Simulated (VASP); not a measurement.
# BaTiO3 with PBE: from relaxation to properties, part 3 of 9

How well does PBE reproduce what experiment finds for BaTiO3? The cell is relaxed first, and properties follow on it. The start is a cell from a database of measured crystal structures.

VASP 6.6.1, plane waves and PAW; the level of theory is named at each step.

So far, gap on the k-mesh (eV): 1.87 in steps 2, 3 and 4. The relaxed cell has a = 3.999, c = 4.217 Å (conventional setting).

## Step 5: Band structure (PBE)

Level of this step: PBE; plane waves and PAW (Ba_sv, Ti_sv, O) (VASP).

The mesh alone shows little of the dispersion and can miss band extrema, so KPOINTS_OPT adds a path through the symmetry points after the self-consistent cycle.

File INCAR:

```
SYSTEM = BaTiO3
PREC = Accurate
ENCUT = 520
EDIFF = 1E-06
NELM = 100
ISMEAR = 0
SIGMA = 0.05
LREAL = .FALSE.
ALGO = Normal
GGA = PE
NBANDS = 35
LASPH = .TRUE.
LORBIT = 11
LWAVE = .FALSE.
LCHARG = .FALSE.
KPAR = 4
```

File POSCAR:

```
BaTiO3
1.0
    3.9987178624      0.0000000000      0.0000000000
    0.0000000000      3.9987178624      0.0000000000
    0.0000000000      0.0000000000      4.2173231794
Ba Ti O
1 1 3
Direct
    0.0000000000      0.0000000000      0.0129689622
    0.5000000000      0.5000000000      0.5319687985
    0.5000000000      0.5000000000      0.9627634873
    0.5000000000      0.0000000000      0.4846493760
    0.0000000000      0.5000000000      0.4846493760
```

File KPOINTS:

```
Automatic mesh
0
Gamma
7 7 6
0 0 0
```

File KPOINTS_OPT:

```
Line mode
16
Line-mode
Reciprocal
  0.00000000   0.00000000   0.00000000 GAMMA
  0.00000000   0.50000000   0.00000000 X

  0.00000000   0.50000000   0.00000000 X
  0.50000000   0.50000000   0.00000000 M

  0.50000000   0.50000000   0.00000000 M
  0.00000000   0.00000000   0.00000000 GAMMA

  0.00000000   0.00000000   0.00000000 GAMMA
  0.00000000   0.00000000   0.50000000 Z

  0.00000000   0.00000000   0.50000000 Z
  0.00000000   0.50000000   0.50000000 R

  0.00000000   0.50000000   0.50000000 R
  0.50000000   0.50000000   0.50000000 A

  0.50000000   0.50000000   0.50000000 A
  0.00000000   0.00000000   0.50000000 Z

  0.00000000   0.50000000   0.00000000 X
  0.00000000   0.50000000   0.50000000 R

  0.50000000   0.50000000   0.00000000 M
  0.50000000   0.50000000   0.50000000 A
```

PAW data sets: Ba_sv, Ti_sv and O (PBE family, release 64).

Launch:

```sh
mpirun -np 4 vasp_std
```

The program printed:

```text
[... set-up lines as in an earlier step ...]
 entering main loop
       N       E                     dE             d eps       ncg     rms          rms(c)
DAV:   1     0.401007803195E+03    0.40101E+03   -0.19785E+04  2800   0.123E+03
DAV:   2    -0.797871000334E+01   -0.40899E+03   -0.37964E+03  3120   0.348E+02
DAV:   3    -0.486571368952E+02   -0.40678E+02   -0.40011E+02  3888   0.111E+02
DAV:   4    -0.507101671993E+02   -0.20530E+01   -0.20433E+01  4084   0.199E+01
DAV:   5    -0.507572039211E+02   -0.47037E-01   -0.47012E-01  3650   0.263E+00    0.231E+01
DAV:   6    -0.407397749877E+02    0.10017E+02   -0.31099E+01  3601   0.536E+01    0.106E+01
DAV:   7    -0.402529453731E+02    0.48683E+00   -0.76877E+00  3261   0.208E+01    0.721E+00
DAV:   8    -0.400534751886E+02    0.19947E+00   -0.49356E-01  3542   0.574E+00    0.389E+00
DAV:   9    -0.401342965316E+02   -0.80821E-01   -0.56747E-01  4066   0.601E+00    0.265E+00
DAV:  10    -0.400638793515E+02    0.70417E-01   -0.13075E-01  3393   0.295E+00    0.125E+00
DAV:  11    -0.400472360953E+02    0.16643E-01   -0.91987E-02  3764   0.262E+00    0.423E-01
DAV:  12    -0.400448930651E+02    0.23430E-02   -0.60848E-03  3196   0.672E-01    0.175E-01
DAV:  13    -0.400449094633E+02   -0.16398E-04   -0.46258E-04  3636   0.128E-01    0.137E-01
DAV:  14    -0.400446245041E+02    0.28496E-03   -0.53394E-04  3895   0.179E-01    0.516E-02
DAV:  15    -0.400446052932E+02    0.19211E-04   -0.50041E-05  3606   0.489E-02    0.221E-02
DAV:  16    -0.400446002842E+02    0.50090E-05   -0.29493E-05  3504   0.483E-02    0.824E-03
DAV:  17    -0.400445995634E+02    0.72080E-06   -0.27327E-06  3210   0.135E-02
   1 F= -.40044600E+02 E0= -.40044600E+02  d E =-.456980E-32
 Start KPOINTS_OPT (optional k-point list driver)
k-point batch [1-40\144]
       N       E                     dE             ncg
DAV:   1     0.484426731780E+03   -0.35279E+05     2800
DAV:   2    -0.149741084340E+05   -0.15459E+05     3035
DAV:   3    -0.165381034959E+05   -0.15640E+04     3950
DAV:   4    -0.166179976972E+05   -0.79894E+02     4054
DAV:   5    -0.166197101010E+05   -0.17124E+01     3520
DAV:   6    -0.166197406717E+05   -0.30571E-01     3563
DAV:   7    -0.166197416041E+05   -0.93236E-03     3549
DAV:   8    -0.166197416415E+05   -0.37483E-04     2804
DAV:   9    -0.166197416434E+05   -0.18863E-05     2632
DAV:  10    -0.166197416435E+05   -0.10669E-06     2152
[...]
k-point batch [121-144\144]
       N       E                     dE             ncg
DAV:   1     0.167664482567E+05   -0.32538E+05     1680
DAV:   2     0.732251603235E+04   -0.94439E+04     1790
DAV:   3     0.630422459071E+04   -0.10183E+04     2536
DAV:   4     0.625754769879E+04   -0.46677E+02     2257
DAV:   5     0.625639069229E+04   -0.11570E+01     2253
DAV:   6     0.625637089159E+04   -0.19801E-01     2168
DAV:   7     0.625637032986E+04   -0.56174E-03     2303
DAV:   8     0.625637032011E+04   -0.97492E-05     1600
DAV:   9     0.625637031971E+04   -0.39709E-06     1548
```

Wall time 32 s (4 MPI ranks of Intel Xeon 6975P-C (Granite Rapids), shared host); peak memory 1.1 GiB; 2.1 min of CPU time.

From OUTCAR (step 5):

```text
   k-points           NKPTS =     40   k-points in BZ     NKDIM =     40   number of bands    NBANDS=     35

   NELECT =      40.0000    total number of electrons

 E-fermi :   3.9799

 k-point     1 :       0.0000    0.0000    0.0000
  band No.  band energies     occupation
    ...
     16       1.9442      2.00000
     17       2.3644      2.00000
     18       2.7305      2.00000
     19       3.1069      2.00000
     20       3.1069      2.00000
     21       5.4394      0.00000
     22       6.0688      0.00000
     23       6.0688      0.00000
     24       7.6058      0.00000
     25       7.8138      0.00000
    ...

  Total       -0.0164878     -0.0164878      0.0276422      0.0000000     -0.0000000      0.0000000
  in kB       -0.3917383     -0.3917383      0.6567571      0.0000000     -0.0000000      0.0000000
  external PRESSURE =      -0.0422398 kB  Pullay stress =       0.0000000 kB

 POSITION                                       TOTAL-FORCE (eV/Angst)
 -----------------------------------------------------------------------------------
      0.00000      0.00000      0.05469         0.000000      0.000000      0.005013
      1.99936      1.99936      2.24348        -0.000000      0.000000      0.004554
      1.99936      1.99936      4.06028        -0.000000     -0.000000     -0.007984
      1.99936      0.00000      2.04392        -0.000000      0.000000     -0.000792
      0.00000      1.99936      2.04392        -0.000000      0.000000     -0.000792
 -----------------------------------------------------------------------------------
    total drift:                                0.000000      0.000000      0.000175

  FREE ENERGIE OF THE ION-ELECTRON SYSTEM (eV)
  ---------------------------------------------------
  free  energy   TOTEN  =       -40.0445995634 eV

  energy  without entropy=      -40.0445995634  energy(sigma->0) =      -40.04459956

[... 7 parts as in an earlier step ...]

[... 9 further parts left out ...]
```

Numbers from this step:

```
SCF cycles                        : 17
bands                             : 35
Fermi energy                      : 3.980 eV
pressure                          : -0.004224 GPa
least gap on mesh and path        : 1.764 eV
least direct gap on mesh and path : 2.333 eV
valence top at k                  : 0.5, 0.5, 0.5
```

The electronic bands at the labelled points (eV, zero at the valence-band top; v1 is the highest filled band, c1 the lowest empty one):

| point | v4 | v3 | v2 | v1 | c1 | c2 | c3 | c4 |
| --- | --- | --- | --- | --- | --- | --- | --- | --- |
| Γ | -1.31 | -0.95 | -0.57 | -0.57 | 1.76 | 2.39 | 2.39 | 3.93 |
| 0.47 of the way | -1.55 | -1.34 | -1.08 | -0.95 | 2.38 | 2.61 | 2.64 | 4.08 |
| X | -1.96 | -1.71 | -1.58 | -1.35 | 2.47 | 3.37 | 3.47 | 4.01 |
| 0.47 of the way | -2.01 | -1.61 | -1.25 | -0.60 | 2.67 | 3.47 | 3.52 | 4.27 |
| M | -2.06 | -1.18 | -1.18 | -0.06 | 3.51 | 3.51 | 3.84 | 4.02 |
| 0.53 of the way | -2.31 | -1.26 | -1.10 | -0.60 | 2.50 | 2.81 | 2.93 | 4.38 |
| Γ | -1.31 | -0.95 | -0.57 | -0.57 | 1.76 | 2.39 | 2.39 | 3.93 |
| 0.47 of the way | -1.63 | -1.51 | -0.65 | -0.65 | 1.82 | 2.84 | 2.84 | 3.93 |
| Z | -2.07 | -1.97 | -0.74 | -0.74 | 1.88 | 3.37 | 3.37 | 3.93 |
| 0.47 of the way | -1.63 | -1.30 | -1.16 | -0.94 | 2.64 | 3.31 | 3.38 | 4.53 |
| R | -1.87 | -1.19 | -1.10 | -0.53 | 3.39 | 3.42 | 3.65 | 4.69 |
| 0.47 of the way | -2.62 | -0.90 | -0.62 | -0.49 | 3.50 | 3.64 | 3.77 | 5.74 |
| A | -2.65 | -0.46 | -0.46 | 0.00 | 3.89 | 3.89 | 4.00 | 5.87 |
| 0.47 of the way | -2.39 | -0.94 | -0.79 | -0.76 | 3.25 | 3.46 | 3.51 | 5.87 |
| Z | -2.07 | -1.97 | -0.74 | -0.74 | 1.88 | 3.37 | 3.37 | 3.93 |
| jump to X | -1.96 | -1.71 | -1.58 | -1.35 | 2.47 | 3.37 | 3.47 | 4.01 |
| 0.53 of the way | -1.76 | -1.50 | -1.44 | -0.85 | 2.98 | 3.40 | 3.52 | 4.59 |
| R | -1.87 | -1.19 | -1.10 | -0.53 | 3.39 | 3.42 | 3.65 | 4.69 |
| jump to M | -2.06 | -1.18 | -1.18 | -0.06 | 3.51 | 3.51 | 3.84 | 4.02 |
| 0.47 of the way | -2.78 | -0.93 | -0.93 | -0.03 | 3.67 | 3.67 | 3.91 | 5.10 |
| A | -2.65 | -0.46 | -0.46 | 0.00 | 3.89 | 3.89 | 4.00 | 5.87 |

Of the projections kept (Ba, Ti, O), the largest for each band there; the rest of the weight can lie on other orbitals:

| point | v4 | v3 | v2 | v1 | c1 | c2 | c3 | c4 |
| --- | --- | --- | --- | --- | --- | --- | --- | --- |
| Γ | O 0.97 | O 0.82 | O 0.92 | O 0.92 | Ti 0.97 | Ti 0.81 | Ti 0.81 | Ti 0.92 |
| X | O 0.73 | O 0.84 | O 0.79 | O 0.84 | Ti 0.87 | Ti 0.80 | Ti 0.81 | Ti 0.89 |
| M | O 0.84 | O 0.89 | O 0.89 | O 0.98 | Ti 0.82 | Ti 0.82 | Ti 0.87 | Ti 0.90 |
| Γ | O 0.97 | O 0.82 | O 0.92 | O 0.92 | Ti 0.97 | Ti 0.81 | Ti 0.81 | Ti 0.92 |
| Z | O 0.91 | O 0.86 | O 0.94 | O 0.94 | Ti 1.00 | Ti 0.82 | Ti 0.82 | Ti 0.94 |
| R | O 0.86 | O 0.89 | O 0.90 | O 0.97 | Ti 0.83 | Ti 0.82 | Ti 0.87 | Ti 0.86 |

The path lowers the gap by 0.11 eV against the mesh alone, so a band edge lies off the mesh.

On this path the gap is indirect, 1.76 eV, with the valence top at A and the conduction bottom at Γ. The least direct gap is 2.33 eV.

## Step 6: Density of states (PBE)

Here the states are counted by energy and projected on the atoms. The mesh is finer than in the run before.

INCAR, as its differences from that of step 5:

```diff
@@ -5,3 +5,3 @@
 NELM = 100
-ISMEAR = 0
+ISMEAR = -5
 SIGMA = 0.05
@@ -16 +16,2 @@
 KPAR = 4
+NEDOS = 2001
```

POSCAR is that of step 5.

File KPOINTS:

```
Automatic mesh
0
Gamma
10 10 9
0 0 0
```

Launch:

```sh
mpirun -np 4 vasp_std
```

The program printed:

```text
[... set-up lines as in an earlier step ...]
 entering main loop
       N       E                     dE             d eps       ncg     rms          rms(c)
DAV:   1     0.402933017935E+03    0.40293E+03   -0.19790E+04  7350   0.123E+03
DAV:   2    -0.779046700195E+01   -0.41072E+03   -0.38121E+03  8024   0.352E+02
DAV:   3    -0.488295334849E+02   -0.41039E+02   -0.40398E+02 10230   0.112E+02
DAV:   4    -0.507138270196E+02   -0.18843E+01   -0.18750E+01 10801   0.196E+01
DAV:   5    -0.507576052709E+02   -0.43778E-01   -0.43760E-01  9523   0.251E+00    0.231E+01
DAV:   6    -0.407356111916E+02    0.10022E+02   -0.31248E+01  9492   0.536E+01    0.106E+01
DAV:   7    -0.402531281039E+02    0.48248E+00   -0.77172E+00  8439   0.208E+01    0.720E+00
DAV:   8    -0.400543282431E+02    0.19880E+00   -0.49024E-01  9259   0.571E+00    0.391E+00
DAV:   9    -0.401344916808E+02   -0.80163E-01   -0.57893E-01 10618   0.605E+00    0.265E+00
DAV:  10    -0.400635993505E+02    0.70892E-01   -0.13411E-01  8895   0.298E+00    0.124E+00
DAV:  11    -0.400474380104E+02    0.16161E-01   -0.92408E-02  9879   0.261E+00    0.429E-01
DAV:  12    -0.400449605267E+02    0.24775E-02   -0.63927E-03  8490   0.691E-01    0.172E-01
DAV:  13    -0.400449729540E+02   -0.12427E-04   -0.46026E-04  9577   0.127E-01    0.132E-01
DAV:  14    -0.400447091646E+02    0.26379E-03   -0.51295E-04 10231   0.173E-01    0.497E-02
DAV:  15    -0.400446913544E+02    0.17810E-04   -0.46308E-05  9465   0.467E-02    0.221E-02
DAV:  16    -0.400446860486E+02    0.53057E-05   -0.30530E-05  9379   0.489E-02    0.810E-03
DAV:  17    -0.400446853049E+02    0.74372E-06   -0.27197E-06  8371   0.135E-02
   1 F= -.40044685E+02 E0= -.40044685E+02  d E =0.000000E+00
```

Run time: 30 s. Hardware: 4 MPI ranks; peak memory 1.4 GiB; 2 min of CPU time.

From OUTCAR (step 6):

```text
   k-points           NKPTS =    105   k-points in BZ     NKDIM =    105   number of bands    NBANDS=     35

   NELECT =      40.0000    total number of electrons

 E-fermi :   3.7006

 k-point     1 :       0.0000    0.0000    0.0000
  band No.  band energies     occupation
    ...
     16       1.9441      2.00000
     17       2.3644      2.00000
     18       2.7305      2.00000
     19       3.1069      2.00000
     20       3.1069      2.00000
     21       5.4395      0.00000
     22       6.0689      0.00000
     23       6.0689      0.00000
     24       7.6060      0.00000
     25       7.8139      0.00000
    ...

  Total       -0.0170395     -0.0170395      0.0263062      0.0000000     -0.0000000      0.0000000
  in kB       -0.4048441     -0.4048441      0.6250147      0.0000000     -0.0000000      0.0000000
  external PRESSURE =      -0.0615578 kB  Pullay stress =       0.0000000 kB

 POSITION                                       TOTAL-FORCE (eV/Angst)
 -----------------------------------------------------------------------------------
      0.00000      0.00000      0.05469         0.000000      0.000000      0.005077
      1.99936      1.99936      2.24348         0.000000     -0.000000      0.004307
      1.99936      1.99936      4.06028         0.000000      0.000000     -0.007657
      1.99936      0.00000      2.04392         0.000000      0.000000     -0.000864
      0.00000      1.99936      2.04392        -0.000000      0.000000     -0.000864
 -----------------------------------------------------------------------------------
    total drift:                                0.000000      0.000000      0.000163

  FREE ENERGIE OF THE ION-ELECTRON SYSTEM (eV)
  ---------------------------------------------------
  free  energy   TOTEN  =       -40.0446853049 eV

  energy  without entropy=      -40.0446853049  energy(sigma->0) =      -40.04468530

[... 7 parts as in an earlier step ...]

[... 9 further parts left out ...]
```

Numbers from this step:

```
irreducible k-points           : 105
Fermi energy                   : 3.701 eV
pressure                       : -0.006156 GPa
valence top at k               : 0.5, 0.5, 0.4444
gap on the k-mesh              : 1.766 eV
least direct gap on the k-mesh : 2.333 eV
```

The density of states has structure finer than the step of the table below, so its rows give means over 0.5 eV, whole bins alone (the curve runs from -12.0 to 6.49 eV). Peaks (eV: height): total -10.34: 14.0, -2.94: 8.91, -2.62: 9.77, -1.24: 8.02; O p -3.43: 2.70, -2.94: 4.60, -2.62: 4.95, -1.24: 5.22; Ti d -3.43: 1.06, 3.32: 5.80, 4.37: 1.52; Ba d -2.94: 0.242, -1.24: 0.130; Ba p -10.34: 12.3, -10.18: 9.34.

States under -12.0 eV and over 6.5 eV are left out. Density of states against energy, zero at the valence-band top; means over each step; 7 of 8 lines; values in states/eV/cell:

| energy (eV) | total | O p | Ti d | Ba d | Ba p | Ti p | Ti s |
| --- | --- | --- | --- | --- | --- | --- | --- |
| -11.5 | 0 | 0 | 0 | 0 | 0 | 0 | 0 |
| -11.0 | 0.611 | 0.0157 | 0.00278 | 3.6e-4 | 0.503 | 2.1e-4 | 2.4e-5 |
| -10.5 | 7.70 | 0.117 | 0.0201 | 0.00301 | 6.67 | 0.00325 | 8.5e-4 |
| -10.0 | 3.67 | 0.0213 | 0.00518 | 5.1e-4 | 3.28 | 0.00157 | 9.8e-4 |
| -9.5 | 0 | 0 | 0 | 0 | 0 | 0 | 0 |
| -9.0 | 0 | 0 | 0 | 0 | 0 | 0 | 0 |
| -8.5 | 0 | 0 | 0 | 0 | 0 | 0 | 0 |
| -8.0 | 0 | 0 | 0 | 0 | 0 | 0 | 0 |
| -7.5 | 0 | 0 | 0 | 0 | 0 | 0 | 0 |
| -7.0 | 0 | 0 | 0 | 0 | 0 | 0 | 0 |
| -6.5 | 0 | 0 | 0 | 0 | 0 | 0 | 0 |
| -6.0 | 0 | 0 | 0 | 0 | 0 | 0 | 0 |
| -5.5 | 0 | 0 | 0 | 0 | 0 | 0 | 0 |
| -5.0 | 0 | 0 | 0 | 0 | 0 | 0 | 0 |
| -4.5 | 0.295 | 0.152 | 0.0241 | 0.00188 | 1.7e-4 | 0.00274 | 0.0329 |
| -4.0 | 3.19 | 1.60 | 0.486 | 0.0319 | 0.0142 | 0.0426 | 0.168 |
| -3.5 | 4.45 | 2.22 | 0.861 | 0.0451 | 0.0482 | 0.0791 | 0.0403 |
| -3.0 | 6.13 | 3.17 | 0.711 | 0.129 | 0.149 | 0.195 | 0.0381 |
| -2.5 | 6.30 | 3.26 | 0.636 | 0.138 | 0.255 | 0.125 | 0.0247 |
| -2.0 | 2.74 | 1.59 | 0.220 | 0.0433 | 0.0370 | 0.0609 | 0.0210 |
| -1.5 | 3.67 | 2.31 | 0.130 | 0.0660 | 0.0552 | 0.0323 | 0.0128 |
| -1.0 | 6.46 | 4.30 | 0.163 | 0.0880 | 0.119 | 0.0361 | 0.00999 |
| -0.5 | 2.42 | 1.71 | 0.0245 | 0.0274 | 0.0194 | 0.00473 | 3.1e-4 |
| 0.0 | 0.307 | 0.228 | 4.1e-4 | 0.00274 | 4.9e-4 | 1.7e-4 | 0 |
| 0.5 | 0 | 0 | 0 | 0 | 0 | 0 | 0 |
| 1.0 | 0 | 0 | 0 | 0 | 0 | 0 | 0 |
| 1.5 | 3.6e-4 | 1.2e-5 | 2.9e-4 | 5.9e-6 | 0 | 0 | 0 |
| 2.0 | 0.315 | 0.0168 | 0.245 | 0.00410 | 5.3e-5 | 8.3e-5 | 4.6e-5 |
| 2.5 | 1.98 | 0.184 | 1.46 | 0.0279 | 0.00145 | 0.00484 | 0.00121 |
| 3.0 | 3.83 | 0.449 | 2.85 | 0.0429 | 0.00417 | 0.00700 | 0.00243 |
| 3.5 | 5.38 | 0.696 | 4.05 | 0.0631 | 0.0102 | 0.00659 | 0.00184 |
| 4.0 | 0.895 | 0.0921 | 0.695 | 0.00620 | 0.00174 | 0.00611 | 0.00134 |
| 4.5 | 1.79 | 0.165 | 1.32 | 0.0209 | 6.9e-4 | 0.0326 | 0.0144 |
| 5.0 | 1.45 | 0.165 | 0.930 | 0.0858 | 8.8e-4 | 0.0277 | 0.0123 |
| 5.5 | 1.74 | 0.235 | 0.906 | 0.210 | 0.00230 | 0.0336 | 0.0174 |
| 6.0 | 2.09 | 0.323 | 0.866 | 0.391 | 0.00392 | 0.0380 | 0.0129 |

The gap on this mesh is 1.77 eV. In the top eV of the valence band the largest shares in the PAW spheres are O p 69 %. The rest lies in smaller channels or between the spheres.

(Part 3 of 9 ends here.)

[Lines on the potential files, build, host, timing and source positions are cut from VASP's logs without a mark.]

[Logs are printed without paths, hosts, clocks, repeated set-up lines and the standing remarks that a program may print on its own settings, such as how far it seeks lower states.]

[Hosts, paths, dates, database ids (printed as entryN), source tags and the programs' standing remarks are cut or masked in the printed files.]

[A measured line is paired with the nearest computed mode of its activity, which favours agreement.]

[In band tables of VASP the shares of atoms and orbitals are scaled to a sum of 1 inside the atoms' spheres.]
